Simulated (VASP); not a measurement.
All values below come from r2SCAN meta-GGA, VASP's PBE PAW potentials (set 64) (plane waves; VASP 6.6.1).

The input files of a VASP run:

**POSCAR**
```
IrO2
1
    4.4140227987     0.0000000000     0.0000000000
    0.0000000000     4.4140227987     0.0000000000
    0.0000000000     0.0000000000     3.1131374769
Ir O
2 4
Direct
  0.0000000000   0.0000000000   0.0000000000
  0.5000000000   0.5000000000   0.5000000000
  0.3086346713   0.3086346713   0.0000000000
  0.8086346713   0.1913653287   0.5000000000
  0.1913653287   0.8086346713   0.5000000000
  0.6913653287   0.6913653287   0.0000000000
```

### INCAR
```
ALGO = Normal
EDIFF = 1E-7
EDIFFG = -0.01
ENCUT = 520
IBRION = 2
ISIF = 4
ISMEAR = 1
LASPH = .TRUE.
LCHARG = .FALSE.
LMAXMIX = 6
LMIXTAU = .TRUE.
LREAL = .FALSE.
LWAVE = .FALSE.
METAGGA = R2SCAN
NELM = 100
NSW = 30
PREC = Accurate
SIGMA = 0.1
SYSTEM = IrO2
```

**KPOINTS**
```
kpoints
0
Gamma
 7 7 10
0 0 0
```

POTCAR, in this order: Ir O (PBE.64 set). Program: vasp_std.

Output

File OSZICAR:
```
       N       E                     dE             d eps       ncg     rms          rms(c)
DAV:   1     0.395842949297E+03    0.39584E+03   -0.22214E+04  3000   0.173E+03
DAV:   2    -0.927961476472E+02   -0.48864E+03   -0.47885E+03  3034   0.494E+02
DAV:   3    -0.152506379968E+03   -0.59710E+02   -0.58467E+02  4354   0.170E+02
DAV:   4    -0.154591140432E+03   -0.20848E+01   -0.20655E+01  3622   0.316E+01
DAV:   5    -0.154649978930E+03   -0.58838E-01   -0.58790E-01  4012   0.542E+00    0.600E+01
DAV:   6    -0.135422223816E+03    0.19228E+02   -0.40325E+01  4525   0.612E+01    0.279E+01
DAV:   7    -0.133550970716E+03    0.18713E+01   -0.36006E+00  4310   0.202E+01    0.156E+01
DAV:   8    -0.135843239337E+03   -0.22923E+01   -0.11978E+00  3293   0.898E+00    0.272E+00
DAV:   9    -0.133740008773E+03    0.21032E+01   -0.78620E-01  3301   0.803E+00    0.383E-01
DAV:  10    -0.133840331678E+03   -0.10032E+00   -0.59178E-02  4015   0.225E+00    0.388E-01
DAV:  11    -0.133846698904E+03   -0.63672E-02   -0.56281E-03  3369   0.702E-01    0.228E-01
DAV:  12    -0.133853234535E+03   -0.65356E-02   -0.45254E-03  3245   0.700E-01    0.114E-01
DAV:  13    -0.133854536875E+03   -0.13023E-02   -0.70058E-04  3317   0.262E-01    0.453E-02
DAV:  14    -0.133854630789E+03   -0.93915E-04   -0.16475E-04  3487   0.144E-01    0.123E-02
DAV:  15    -0.133854658123E+03   -0.27334E-04   -0.29883E-05  3487   0.646E-02    0.407E-03
DAV:  16    -0.133854685836E+03   -0.27712E-04   -0.13977E-05  3457   0.398E-02    0.312E-03
DAV:  17    -0.133854685546E+03    0.28928E-06   -0.41291E-07  3404   0.679E-03    0.373E-03
DAV:  18    -0.133854685499E+03    0.47764E-07   -0.62950E-08  1907   0.293E-03
   1 F= -.13385469E+03 E0= -.13385489E+03  d E =-.133855E+03
       N       E                     dE             d eps       ncg     rms          rms(c)
DAV:   1    -0.133879030165E+03   -0.24345E-01   -0.47730E+00  3000   0.174E+01    0.205E+00
DAV:   2    -0.133856309049E+03    0.22721E-01   -0.15295E-01  3994   0.363E+00    0.126E+00
DAV:   3    -0.133849530247E+03    0.67788E-02   -0.24940E-02  3871   0.140E+00    0.374E-01
DAV:   4    -0.133849243082E+03    0.28716E-03   -0.60343E-03  3596   0.746E-01    0.130E-01
DAV:   5    -0.133850475674E+03   -0.12326E-02   -0.27117E-03  3079   0.531E-01    0.506E-02
DAV:   6    -0.133850631451E+03   -0.15578E-03   -0.33850E-04  3128   0.220E-01    0.233E-02
DAV:   7    -0.133850666685E+03   -0.35234E-04   -0.11583E-04  3388   0.119E-01    0.170E-02
DAV:   8    -0.133850674340E+03   -0.76551E-05   -0.34975E-05  3102   0.698E-02    0.829E-03
DAV:   9    -0.133850679206E+03   -0.48654E-05   -0.18010E-05  3147   0.457E-02    0.267E-03
DAV:  10    -0.133850685967E+03   -0.67610E-05   -0.54806E-06  3259   0.261E-02    0.133E-03
DAV:  11    -0.133850686418E+03   -0.45152E-06   -0.12962E-07  2047   0.366E-03    0.107E-03
DAV:  12    -0.133850686450E+03   -0.31761E-07   -0.48455E-08  1633   0.259E-03
   2 F= -.13385069E+03 E0= -.13385046E+03  d E =0.399905E-02
       N       E                     dE             d eps       ncg     rms          rms(c)
DAV:   1    -0.133871013372E+03   -0.20327E-01   -0.14467E+00  3000   0.958E+00    0.112E+00
DAV:   2    -0.133864259445E+03    0.67539E-02   -0.46191E-02  3992   0.202E+00    0.690E-01
DAV:   3    -0.133862396059E+03    0.18634E-02   -0.72845E-03  3873   0.752E-01    0.215E-01
DAV:   4    -0.133862253926E+03    0.14213E-03   -0.17706E-03  3729   0.403E-01    0.785E-02
DAV:   5    -0.133862603121E+03   -0.34920E-03   -0.69345E-04  3112   0.268E-01    0.286E-02
DAV:   6    -0.133862620493E+03   -0.17372E-04   -0.95275E-05  3106   0.117E-01    0.117E-02
DAV:   7    -0.133862633380E+03   -0.12887E-04   -0.55240E-05  3200   0.828E-02    0.866E-03
DAV:   8    -0.133862642129E+03   -0.87492E-05   -0.12010E-05  3232   0.416E-02    0.488E-03
DAV:   9    -0.133862642134E+03   -0.52446E-08   -0.29149E-06  3268   0.178E-02    0.138E-03
DAV:  10    -0.133862643283E+03   -0.11490E-05   -0.16820E-06  3203   0.143E-02    0.642E-04
DAV:  11    -0.133862643683E+03   -0.39978E-06   -0.13545E-07  1661   0.400E-03    0.461E-04
DAV:  12    -0.133862643670E+03    0.12764E-07   -0.14090E-08  1573   0.147E-03
   3 F= -.13386264E+03 E0= -.13386265E+03  d E =-.795817E-02
       N       E                     dE             d eps       ncg     rms          rms(c)
DAV:   1    -0.133866030597E+03   -0.33869E-02   -0.13563E+00  3000   0.922E+00    0.519E-01
DAV:   2    -0.133865924544E+03    0.10605E-03   -0.29955E-02  3904   0.158E+00    0.337E-01
DAV:   3    -0.133866066906E+03   -0.14236E-03   -0.11556E-03  3299   0.325E-01    0.186E-01
DAV:   4    -0.133865519813E+03    0.54709E-03   -0.76332E-04  3852   0.290E-01    0.475E-02
DAV:   5    -0.133865946532E+03   -0.42672E-03   -0.35180E-04  3283   0.218E-01    0.249E-02
DAV:   6    -0.133865980716E+03   -0.34184E-04   -0.48152E-05  3235   0.631E-02    0.100E-02
DAV:   7    -0.133865974952E+03    0.57638E-05   -0.13099E-05  3494   0.395E-02    0.686E-03
DAV:   8    -0.133865982181E+03   -0.72287E-05   -0.65247E-06  3060   0.264E-02    0.295E-03
DAV:   9    -0.133865985052E+03   -0.28709E-05   -0.18374E-06  3152   0.124E-02    0.107E-03
DAV:  10    -0.133865985114E+03   -0.62360E-07   -0.83629E-08  1713   0.301E-03
   4 F= -.13386599E+03 E0= -.13386599E+03  d E =-.334144E-02
```

File OUTCAR:
```
------------------------ aborting loop because EDIFF is reached ----------------------------------------
  FORCE on cell =-STRESS in cart. coord.  units (eV):
  Direction    XX          YY          ZZ          XY          YZ          ZX
  --------------------------------------------------------------------------------------
  Total        7.8987245      7.8987245      7.8839253      0.0000000      0.0000000      0.0000000
  in kB      208.6412160    208.6412160    208.2503013      0.0000000      0.0000000      0.0000000
  external PRESSURE =     208.5109111 kB  Pullay stress =       0.0000000 kB
  volume of cell :       60.66
      direct lattice vectors                 reciprocal lattice vectors
     4.392439953  0.000000000  0.000000000     0.227663898 -0.000000000  0.000000000
     0.000000000  4.392439953  0.000000000    -0.000000000  0.227663898  0.000000000
     0.000000000  0.000000000  3.143806281     0.000000000  0.000000000  0.318085757
 POSITION                                       TOTAL-FORCE (eV/Angst)
 -----------------------------------------------------------------------------------
      0.00000      0.00000      0.00000        -0.000000      0.000000     -0.000000
      2.19622      2.19622      1.57190        -0.000000      0.000000     -0.000000
      1.35940      1.35940      0.00000         0.001696      0.001696      0.000000
      3.55562      0.83682      1.57190         0.001696     -0.001696     -0.000000
      0.83682      3.55562      1.57190        -0.001696      0.001696     -0.000000
      3.03304      3.03304      3.14381        -0.001696     -0.001696     -0.000000
 -----------------------------------------------------------------------------------
    total drift:                                0.000000     -0.000000     -0.000000
  FREE ENERGIE OF THE ION-ELECTRON SYSTEM (eV)
  ---------------------------------------------------
  free  energy   TOTEN  =      -133.8659851142 eV

  energy  without entropy=     -133.8659944736  energy(sigma->0) =     -133.86598823

 reached required accuracy - stopping structural energy minimisation
```
(Selected blocks of OUTCAR.)

### CONTCAR
```
IrO2
   1.00000000000000
     4.3924399526664581    0.0000000000000000    0.0000000000000000
     0.0000000000000000    4.3924399526664581    0.0000000000000000
     0.0000000000000000    0.0000000000000000    3.1438062814984078
  Ir              O
     2     4
Direct
     0.0000000000000000    0.0000000000000000    0.0000000000000000
     0.5000000000000000    0.5000000000000000    0.5000000000000000
     0.3094855361199887    0.3094855361199887    0.0000000000000000
     0.8094855361199887    0.1905144638800112    0.5000000000000000
     0.1905144638800112    0.8094855361199887    0.5000000000000000
     0.6905144638800113    0.6905144638800113    1.0000000000000000
```

The compound is IrO2 in the rutile structure. This cell is one point of a volume scan, at 0.94 of the reference volume. Symmetry was kept, so distortions that lower it aren't found.
